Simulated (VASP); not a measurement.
# CrInF2 (P4/mmm) in VASP: reference runs

Reference runs on CrInF2: the cell as given.

All numbers are computed with VASP 6.6.1; they aren't measurements. Logs are shortened: lines on timing, memory, paths and dates and some standing lists are left out, and cuts for length are marked.

## 1. The crystal as given

The structure is tetragonal, space group P4/mmm (No. 123). Conventional cell: a = 3.095 Å, b = 3.095 Å, c = 6.497 Å, α = 90.00°, β = 90.00°, γ = 90.00°. Cr (site symmetry 4/mmm) has 8 F at 2.67 Å as nearest neighbours. In (site symmetry 4/mmm) has 8 F at 2.78 Å and 4 In at 3.10 Å as nearest neighbours. F (site symmetry 4mm) has 4 Cr at 2.67 Å and 4 In at 2.78 Å and 1 F at 3.06 Å as nearest neighbours.

The cell was built by a generator and needn't be a form met in nature.

## 2. Single point, PBE, collinear spin, ferromagnetic start

Input file INCAR:

```
PREC     = Accurate       # precision mode
ENCUT    = 520            # plane-wave cutoff, eV
EDIFF    = 1E-7           # SCF threshold, eV
ISMEAR   = -1             # smearing method
SIGMA    = 0.05           # smearing width, eV
LREAL    = F              # projectors in reciprocal space
LASPH    = T              # aspherical terms in the spheres
NELM     = 150            # most SCF steps
ALGO     = Normal         # electronic algorithm
ISIF     = 2              # what is computed and relaxed
LWAVE    = F              # write WAVECAR
LCHARG   = F              # write CHGCAR
ISPIN    = 2              # spin polarisation
MAGMOM   = 3 0 0 0        # initial moments
LORBIT   = 11             # projections on sites
LMAXMIX  = 4              # l up to which the mixer works
GGA      = PE             # functional
NBANDS   = 32             # bands
```

Input file KPOINTS:

```
Automatic mesh
0
Gamma
  9 9 4
```

Input file POSCAR:

```
CrInF2
1.0
    3.0950404400      0.0000000000      0.0000000000
    0.0000000000      3.0950404400      0.0000000000
    0.0000000000      0.0000000000      6.4971144800
Cr In F
1 1 2
Direct
    0.0000000000      0.0000000000      0.0000000000
    0.0000000000      0.0000000000      0.5000000000
    0.5000000000      0.5000000000      0.2358631600
    0.5000000000      0.5000000000      0.7641368400
```

Potentials or basis: VASP PAW PBE potentials, release 64 (Cr_pv, In_d, F).

Command:

```sh
cat potpaw_PBE.64/Cr_pv/POTCAR potpaw_PBE.64/In_d/POTCAR potpaw_PBE.64/F/POTCAR > POTCAR
mpirun -np 1 vasp_std > vasp.out
```

OUTCAR:

```text
PREC = Accurate
   ENCUT = 520
   EDIFF = 1E-7
   ISMEAR = -1
   LREAL = F
   LASPH = T
   NELM = 150
   ISIF = 2
   ISPIN = 2
   LORBIT = 11
   GGA = PE

 ion  position               nearest neighbor table
   1  0.000  0.000  0.000-   2 3.25   2 3.25
   2  0.000  0.000  0.500-   3 2.78   4 2.78   3 2.78   4 2.78   3 2.78   4 2.78   3 2.78   4 2.78
                             1 3.25   1 3.25
   3  0.500  0.500  0.236-   2 2.78   2 2.78   2 2.78   2 2.78
   4  0.500  0.500  0.764-   2 2.78   2 2.78   2 2.78   2 2.78

  LATTYP: Found a simple tetragonal cell.
 ALAT       =     3.0950404400
 C/A-ratio  =     2.0992018056

  Lattice vectors:

 A1 = (   3.0950404400,   0.0000000000,   0.0000000000)
 A2 = (   0.0000000000,   3.0950404400,   0.0000000000)
 A3 = (   0.0000000000,   0.0000000000,   6.4971144800)

Analysis of symmetry for initial positions (statically):
=====================================================================
 Subroutine PRICEL returns:
 Original cell was already a primitive cell.

 Routine SETGRP: Setting up the symmetry group for a
 simple tetragonal supercell.

 Subroutine GETGRP returns: Found 16 space group operations
 (whereof 16 operations were pure point group operations)
 out of a pool of 16 trial point group operations.

The static configuration has the point symmetry D_4h.

Analysis of symmetry for dynamics (positions and initial velocities):
=====================================================================
 Subroutine PRICEL returns:
 Original cell was already a primitive cell.

 Routine SETGRP: Setting up the symmetry group for a
 simple tetragonal supercell.

 Subroutine GETGRP returns: Found 16 space group operations
 (whereof 16 operations were pure point group operations)
 out of a pool of 16 trial point group operations.

The dynamic configuration has the point symmetry D_4h.

Analysis of structural, dynamic, and magnetic symmetry:
=====================================================================
 Subroutine PRICEL returns:
 Original cell was already a primitive cell.

 Routine SETGRP: Setting up the symmetry group for a
 simple tetragonal supercell.

 Subroutine GETGRP returns: Found 16 space group operations
 (whereof 16 operations were pure point group operations)
 out of a pool of 16 trial point group operations.

The overall configuration has the point symmetry D_4h.

 Subroutine INISYM returns: Found 16 space group operations
 (whereof 16 operations are pure point group operations),
 and found     1 'primitive' translations

----------------------------------------------------------------------------------------

                                     Primitive cell

  volume of cell :      62.2376

  direct lattice vectors                    reciprocal lattice vectors
     3.095040440  0.000000000  0.000000000     0.323097555  0.000000000  0.000000000
     0.000000000  3.095040440  0.000000000     0.000000000  0.323097555  0.000000000
     0.000000000  0.000000000  6.497114480     0.000000000  0.000000000  0.153914481

  length of vectors
     3.095040440  3.095040440  6.497114480     0.323097555  0.323097555  0.153914481

  position of ions in fractional coordinates (direct lattice)
     0.000000000  0.000000000  0.000000000
     0.000000000  0.000000000  0.500000000
     0.500000000  0.500000000  0.235863160
     0.500000000  0.500000000  0.764136840

  ion indices of the primitive-cell ions
   primitive index   ion index
                 1           1
                 2           2
                 3           3
                 4           4

----------------------------------------------------------------------------------------

 KPOINTS: Automatic mesh

Automatic generation of k-mesh.
 Grid dimensions read from file:
 generate k-points for:    9    9    4

 Generating k-lattice:

  Cartesian coordinates                     Fractional coordinates (reciprocal lattice)
     0.035899728  0.000000000  0.000000000     0.111111111  0.000000000  0.000000000
     0.000000000  0.035899728  0.000000000     0.000000000  0.111111111  0.000000000
     0.000000000  0.000000000  0.038478620     0.000000000  0.000000000  0.250000000

  Length of vectors
     0.035899728  0.035899728  0.038478620

  Shift w.r.t. Gamma in fractional coordinates (k-lattice)
     0.000000000  0.000000000  0.000000000

 Subroutine IBZKPT returns following result:
 ===========================================

 Found     45 irreducible k-points:

 Following reciprocal coordinates:
            Coordinates               Weight
  0.000000  0.000000  0.000000      1.000000
  0.111111  0.000000  0.000000      4.000000
  0.222222  0.000000  0.000000      4.000000
  0.333333  0.000000  0.000000      4.000000
  0.444444  0.000000  0.000000      4.000000
  0.111111  0.111111  0.000000      4.000000
[... 16 lines left out ...]
  0.333333  0.111111  0.250000     16.000000
  0.444444  0.111111  0.250000     16.000000
 [... further k-points ...]
   k-points           NKPTS =     45   k-points in BZ     NKDIM =     45   number of bands    NBANDS=     32
   number of dos      NEDOS =    301   number of ions     NIONS =      4
   total plane-waves  NPLWV =  27648
   dimension x,y,z NGX =    24 NGY =   24 NGZ =   48
   dimension x,y,z NGXF=    48 NGYF=   48 NGZF=   96
   ions per type =               1   1   2
   NGX,Y,Z   is equivalent  to a cutoff of  12.89, 12.89, 12.28 a.u.
   NGXF,Y,Z  is equivalent  to a cutoff of  25.78, 25.78, 24.56 a.u.
 SYSTEM =  unknown system
   PREC   = accura    normal or accurate (medium, high low for compatibility)
   ISTART =      0    job   : 0-new  1-cont  2-samecut
   ICHARG =      2    charge: 1-file 2-atom 10-const
   ISPIN  =      2    spin polarized calculation?
   LNONCOLLINEAR =      F non collinear calculations
   LSORBIT =      F    spin-orbit coupling
   LASPH  =      T    aspherical Exc in radial PAW
   ENCUT  =  520.0 eV  38.22 Ry    6.18 a.u.   5.75  5.75 12.08*2*pi/ulx,y,z
   NELM   =    150;   NELMIN=  2; NELMDL= -5     # of ELM steps
   EDIFF  = 0.1E-06   stopping-criterion for ELM
   LREAL  =      F    real-space projection
   EDIFFG = 0.1E-05   stopping-criterion for IOM
   NSW    =      0    number of steps for IOM
   IBRION =     -1    ionic relax: 0-MD 1-quasi-New 2-CG
   NFREE  =      0    steps in history (QN), initial steepest desc. (CG)
   ISIF   =      2    stress and relaxation
   ISYM   =      2    0-nonsym 1-usesym 2-fastsym
   POTIM  = 0.5000    time-step for ionic-motion
   TEBEG  =    0.0;   TEEND  =   0.0 temperature during run
   PSTRESS=    0.0 pullay stress
   NELECT =      39.0000    total number of electrons
   NUPDOWN=      -1.0000    fix difference up-down
   EMIN   =  10.00;   EMAX   =-10.00  energy-range for DOS
   EFERMI =   0.00;   METHOD = LEGACY
   ISMEAR =    -1;   SIGMA  =   0.05  broadening in eV -4-tet -1-fermi 0-gaus
   EFERMI_NEDOS =   21; number of points for ismear=-14 and -15
   IALGO  =     38    algorithm
   IMIX   =      4    mixing-type and parameters
     AMIX     =   0.40;   BMIX     =  1.00
     AMIX_MAG =   1.60;   BMIX_MAG =  1.00
  volume/ion in A,a.u.               =      15.56       105.00
  Fermi-wavevector in a.u.,A,eV,Ry     =   1.400916  2.647347 26.702312  1.962565
  Thomas-Fermi vector in A             =   2.523829
   LORBIT       =     11    0 simple, 1 ext, 2 COOP (PROOUT), +10 PAW based schemes
   GGA     = PE    functional components
   LHFCALC =     F    Hartree Fock is set to
   AEXX    =    0.0000 exact exchange contribution
   IVDW    =     0    specifies the selected vdW correction
   LEPSILON=     F    determine dielectric tensor
   LRPA    =     F    only Hartree local field effects (RPA)
 spin polarized calculation
  energy-cutoff  :      520.00
  volume of cell :       62.24
 maximum number of plane-waves:      1690
 NGX is ok and might be reduce to    24
   NGX = 11   NGY = 11   NGZ = 25

 number of electron      38.9999995 magnetization       4.9392754

 Free energy of the ion-electron system (eV)
  ---------------------------------------------------
  ext. energy  EPLUGINS =         0.00000000
  ---------------------------------------------------
  free energy    TOTEN  =       -19.64213895 eV

  energy without entropy =      -19.62699246  energy(sigma->0) =      -19.63456570

 E-fermi :   5.9291     XC(G=0): -10.3801

 val. band max:        5.9283884096   @ k =   0.1111   0.1111   0.5000
 cond. band min:       5.9569193050   @ k =   0.4444   0.0000   0.0000
 fundamental gap:      0.0285308953
 Fermi energy:         5.9291403305

 spin component 1

 k-point     1 :       0.0000    0.0000    0.0000
  band No.  band energies     occupation
      1     -37.5445      1.00000
      2     -37.5445      1.00000
      3     -37.5251      1.00000
      4     -17.9859      1.00000
      5     -17.8464      1.00000
      6      -9.3510      1.00000
[... 805 lines left out ...]
     30      16.2627      0.00000
     31      17.6380      0.00000

 [... further k-points ...]

 spin component 2

 k-point     1 :       0.0000    0.0000    0.0000
  band No.  band energies     occupation
      1     -33.3505      1.00000
      2     -33.3505      1.00000
      3     -33.2923      1.00000
      4     -17.8868      1.00000
      5     -17.7517      1.00000
      6      -9.3396      1.00000
[... 805 lines left out ...]
     30      17.9419      0.00000
     31      19.0149      0.00000

 [... further k-points ...]

 [bands above 31 left out]

------------------------ aborting loop because EDIFF is reached ----------------------------------------

  FORCE on cell =-STRESS in cart. coord.  units (eV):
  Direction    XX          YY          ZZ          XY          YZ          ZX
  --------------------------------------------------------------------------------------
  -------------------------------------------------------------------------------------
  Total        1.0154553      1.0154553     -0.2022185      0.0000000     -0.0000000     -0.0000000
  in kB       26.1407593     26.1407593     -5.2056894      0.0000000     -0.0000000     -0.0000000
  external PRESSURE =      15.6919431 kB  Pullay stress =       0.0000000 kB

 VOLUME and BASIS-vectors are now :
 -----------------------------------------------------------------------------
  energy-cutoff  :      520.00
  volume of cell :       62.24
      direct lattice vectors                 reciprocal lattice vectors
     3.095040440  0.000000000  0.000000000     0.323097555  0.000000000  0.000000000
     0.000000000  3.095040440  0.000000000     0.000000000  0.323097555  0.000000000
     0.000000000  0.000000000  6.497114480     0.000000000  0.000000000  0.153914481

 POSITION                                       TOTAL-FORCE (eV/Angst)
 -----------------------------------------------------------------------------------
      0.00000      0.00000      0.00000        -0.000000     -0.000000     -0.000000
      0.00000      0.00000      3.24856        -0.000000     -0.000000     -0.000000
      1.54752      1.54752      1.53243         0.000000     -0.000000     -0.820710
      1.54752      1.54752      4.96468        -0.000000      0.000000      0.820710
 -----------------------------------------------------------------------------------
    total drift:                                0.000000     -0.000000      0.000000

  FREE ENERGIE OF THE ION-ELECTRON SYSTEM (eV)
  ---------------------------------------------------
  free  energy   TOTEN  =       -19.6421389480 eV

  energy  without entropy=      -19.6269924591  energy(sigma->0) =      -19.63456570

 total charge

# of ion       s       p       d       tot
------------------------------------------
    1        0.126   6.045   4.263  10.434
    2        1.149   0.269   9.864  11.282
    3        1.749   4.278   0.000   6.027
    4        1.749   4.278   0.000   6.027
--------------------------------------------------
tot          4.773  14.870  14.127  33.770

 magnetization (x)

# of ion       s       p       d       tot
------------------------------------------
    1        0.061   0.026   4.163   4.250
    2       -0.005   0.045   0.003   0.043
    3        0.009   0.039   0.000   0.047
    4        0.009   0.039   0.000   0.047
--------------------------------------------------
tot          0.072   0.148   4.166   4.387
```

Run time: 1.8 min. Hardware: 1 thread of Intel Xeon Platinum 8488C (Sapphire Rapids), shared host; peak memory 0.28 GiB.

Results:

* Free energy: -19.6421 eV
* Pressure: 1.6 GPa
* Largest force: 0.821 eV/Å
* Band gap on the k mesh: none (metal or under the smearing width)
* Net moment: 4.94 μB per cell
* Site moments: Cr +4.25; In +0.04; F +0.05 μB
* Valence electrons inside the program's atomic spheres: Cr 10.43; In 11.28; F 6.03

Forces in eV/Å, atoms in the order of the input:
```
Cr   0.000  0.000  0.000
In   0.000  0.000  0.000
F    0.000  0.000 -0.821
F    0.000  0.000  0.821
```

Stress tensor (GPa, compression positive):
```
 2.61  0.00  0.00
 0.00  2.61  0.00
 0.00  0.00 -0.52
```

Levels at points of the mesh, in eV from the Fermi level:
Spin up:
| k point | band 20 | band 21 | band 22 | band 23 | band 24 | band 25 |
| --- | --- | --- | --- | --- | --- | --- |
| (0.00, 0.00, 0.00) | -0.09 | -0.09 | -0.07 | 0.30 | 0.76 | 7.10 |
| (0.00, 0.00, 0.50) | -1.22 | -0.09 | -0.09 | -0.07 | 4.89 | 4.96 |
Spin down:
| k point | band 15 | band 16 | band 17 | band 18 | band 19 | band 20 |
| --- | --- | --- | --- | --- | --- | --- |
| (0.00, 0.00, 0.00) | -4.72 | -4.72 | -4.65 | 0.86 | 1.62 | 1.70 |
| (0.00, 0.00, 0.50) | -4.74 | -4.74 | -3.50 | -0.76 | 1.70 | 1.96 |

Caveat: a cell with one magnetic atom can't hold antiferromagnetic order, which such compounds often take; semilocal functionals often make such compounds metallic where correlation or magnetic order opens a gap, which also shifts bond lengths.
